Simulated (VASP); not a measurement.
OSZICAR of a VASP run on Li2S (antifluorite):

**OSZICAR**
```
       N       E                     dE             d eps       ncg     rms          rms(c)
DAV:   1     0.397974665140E+02    0.39797E+02   -0.56922E+03   320   0.118E+03
DAV:   2    -0.657632610661E+01   -0.46374E+02   -0.44030E+02   424   0.188E+02
DAV:   3    -0.119165114405E+02   -0.53402E+01   -0.53242E+01   536   0.555E+01
DAV:   4    -0.122763243992E+02   -0.35981E+00   -0.35934E+00   492   0.134E+01
DAV:   5    -0.122819825838E+02   -0.56582E-02   -0.56579E-02   504   0.171E+00    0.373E+00
DAV:   6    -0.119686848498E+02    0.31330E+00   -0.72425E-01   340   0.379E+00    0.282E+00
DAV:   7    -0.119557054744E+02    0.12979E-01   -0.19005E-01   444   0.217E+00    0.171E+00
DAV:   8    -0.119679872077E+02   -0.12282E-01   -0.36364E-02   418   0.132E+00    0.558E-01
DAV:   9    -0.119672596667E+02    0.72754E-03   -0.24630E-03   430   0.302E-01    0.248E-01
DAV:  10    -0.119679824346E+02   -0.72277E-03   -0.18536E-03   356   0.261E-01    0.138E-01
DAV:  11    -0.119679796521E+02    0.27825E-05   -0.88697E-05   458   0.759E-02    0.417E-02
DAV:  12    -0.119679884317E+02   -0.87797E-05   -0.11726E-05   354   0.255E-02    0.884E-03
DAV:  13    -0.119679879934E+02    0.43835E-06   -0.49154E-06   460   0.132E-02
   1 F= -.11967988E+02 E0= -.11970564E+02  d E =0.772677E-02
```

Q: Which electronic solver shows in the log?

A: It is blocked Davidson (ALGO = Normal, or the opening steps of other solvers). The INCAR had ALGO = Normal.

Q: Can the final energy be trusted as converged?

A: The electronic loop converged, but only for these settings. Li2S is an insulator, and Methfessel–Paxton smearing (ISMEAR = 1) with SIGMA = 0.3 eV suits it badly: it leaves a spurious smearing term of 7.7 meV (d E in the last line) in the free energy F. It stopped with EDIFF = 1E-6, NELM = 100 (PBE GGA, plane waves, VASP's PBE PAW potentials (set 64)).

The compound is Li2S in the antifluorite structure. The cell was not relaxed at this level. The run is one of a series of settings (ISMEAR = 1, SIGMA = 0.3 against the base run), some of them coarse on purpose.
